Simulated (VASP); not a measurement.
Input for VASP

INCAR:
```
SYSTEM = KI
PREC = Accurate
ENCUT = 400
EDIFF = 1E-6
NELM = 100
ALGO = Normal
LREAL = .FALSE.
LASPH = .TRUE.
ISMEAR = 1
SIGMA = 0.8
GGA = PE
LMAXMIX = 4
LWAVE = .FALSE.
LCHARG = .FALSE.
ISIF = 2
```

### KPOINTS
```
Automatic mesh
0
Gamma
5 5 5
0 0 0
```

POSCAR:
```
KI
1
    0.0000000000     3.5350000000     3.5350000000
    3.5350000000     0.0000000000     3.5350000000
    3.5350000000     3.5350000000     0.0000000000
K I
1 1
Direct
  0.0000000000   0.0000000000   0.0000000000
  0.5000000000   0.5000000000   0.5000000000
```

POTCAR, in this order: K_sv I (PBE.64 set). Program: vasp_std.

Question: Does this input run properly? What does VASP do?

Answer: There is a fault: SIGMA is far too large. The run ends without an error. Against the sound run, the energy per atom (σ→0) increases by 0.024 eV/atom; the pressure drops by 0.13 GPa; the band gap rises by 0.01 eV.

File standard output:
```
 POSCAR found type information on POSCAR K I
 POSCAR found :  2 types and       2 ions
 Reading from existing POTCAR
 Reading from existing POTCAR
 LDA part: xc-table for (Slater+PW92), standard interpolation
 POSCAR, INCAR and KPOINTS ok, starting setup
 WAVECAR not read
 entering main loop
       N       E                     dE             d eps       ncg     rms          rms(c)
DAV:   1     0.825200530148E+02    0.82520E+02   -0.57918E+03   240   0.922E+02
DAV:   2    -0.335677928014E+00   -0.82856E+02   -0.78914E+02   280   0.226E+02
DAV:   3    -0.524018872266E+01   -0.49045E+01   -0.48743E+01   316   0.538E+01
DAV:   4    -0.553639398102E+01   -0.29621E+00   -0.29597E+00   408   0.109E+01
DAV:   5    -0.553785522046E+01   -0.14612E-02   -0.14611E-02   336   0.820E-01    0.307E+00
DAV:   6    -0.545882074908E+01    0.79034E-01   -0.11523E-01   296   0.215E+00    0.221E+00
DAV:   7    -0.545501270659E+01    0.38080E-02   -0.12998E-01   300   0.204E+00    0.784E-01
DAV:   8    -0.545999038495E+01   -0.49777E-02   -0.14615E-02   300   0.869E-01    0.104E-01
DAV:   9    -0.546042993518E+01   -0.43955E-03   -0.94617E-04   312   0.204E-01    0.716E-02
DAV:  10    -0.546063740160E+01   -0.20747E-03   -0.20586E-04   296   0.957E-02    0.221E-02
DAV:  11    -0.546066104379E+01   -0.23642E-04   -0.42818E-05   304   0.402E-02    0.122E-02
DAV:  12    -0.546066197464E+01   -0.93085E-06   -0.42662E-06   292   0.177E-02
   1 F= -.54606620E+01 E0= -.55091384E+01  d E =0.145429E+00
```

**OUTCAR**
```
------------------------ aborting loop because EDIFF is reached ----------------------------------------
  FORCE on cell =-STRESS in cart. coord.  units (eV):
  Direction    XX          YY          ZZ          XY          YZ          ZX
  --------------------------------------------------------------------------------------
  Total        0.2525788      0.2525788      0.2525788      0.0000000      0.0000000     -0.0000000
  in kB        4.5804609      4.5804609      4.5804609      0.0000000      0.0000000     -0.0000000
  external PRESSURE =       4.5804609 kB  Pullay stress =       0.0000000 kB
  volume of cell :       88.35
      direct lattice vectors                 reciprocal lattice vectors
     0.000000000  3.535000000  3.535000000    -0.141442716  0.141442716  0.141442716
     3.535000000  0.000000000  3.535000000     0.141442716 -0.141442716  0.141442716
     3.535000000  3.535000000  0.000000000     0.141442716  0.141442716 -0.141442716
  FREE ENERGIE OF THE ION-ELECTRON SYSTEM (eV)
  ---------------------------------------------------
  free  energy   TOTEN  =        -5.4606619746 eV

  energy  without entropy=       -5.6060913523  energy(sigma->0) =       -5.50913843
```
(Selected blocks of OUTCAR.)

To mend it, set ISMEAR = 0, set SIGMA = 0.05.

The mended run (PBE GGA, plane waves, VASP's PBE PAW potentials (set 64)) converges, and its OSZICAR ends with
```
   1 F= -.55568193E+01 E0= -.55568193E+01  d E =-.785854E-19
```

The compound is KI in the rock salt structure. The cell was not relaxed at this level.
